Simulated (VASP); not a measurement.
Given:

```xyz
1
Lattice="-2.2266 2.2266 2.2266 2.2266 -2.2266 2.2266 2.2266 2.2266 -2.2266" Properties=species:S:1:pos:R:3 pbc="T T T"
Cs     0.0000     0.0000     0.0000
```

These are PBEsol GGA, VASP's PBE PAW potentials (set 64) (plane waves; VASP) values and carry that method's errors. Numerical set-up: 500 eV cut-off, 12×12×12 Γ-centred mesh, first-order Methfessel-Paxton smearing of 0.10 eV, potentials Cs_sv.

Energy and stress use the plane-wave basis of the starting cell.

The ions, cell shape and volume at an external pressure of 10.0 GPa are relaxed. Which structure does the run end with?

```xyz
1
Lattice="-2.0240 2.0240 2.0240 2.0240 -2.0240 2.0240 2.0240 2.0240 -2.0240" Properties=species:S:1:pos:R:3 pbc="T T T"
Cs     0.0000     0.0000     0.0000
```
Space group Im-3m (229), at a tolerance of 0.03 Å.

How do energy and volume change from the first to the last step?

The energy (σ→0) changes by +465.8 meV/atom and the volume by -24.9 %, in 5 ionic steps.

| step | E(σ→0) (eV) | max force (eV/Å) | pressure (GPa) | volume (Å³) |
|---|---|---|---|---|
| 1 | -0.2667 | 0.000 | 5.02 | 44.16 |
| 2 | 0.0518 | 0.000 | 7.70 | 35.95 |
| 3 | 0.2363 | 0.000 | 10.78 | 32.59 |
| 4 | 0.1870 | 0.000 | 9.79 | 33.36 |
| 5 | 0.1991 | 0.000 | 10.04 | 33.16 |

The compound is Cs in the bcc structure. This run relaxes it under an external pressure of 10 GPa. Symmetry was kept, so distortions that lower it aren't found. Bcc is hypothetical here: real caesium leaves it for other phases well below this pressure.
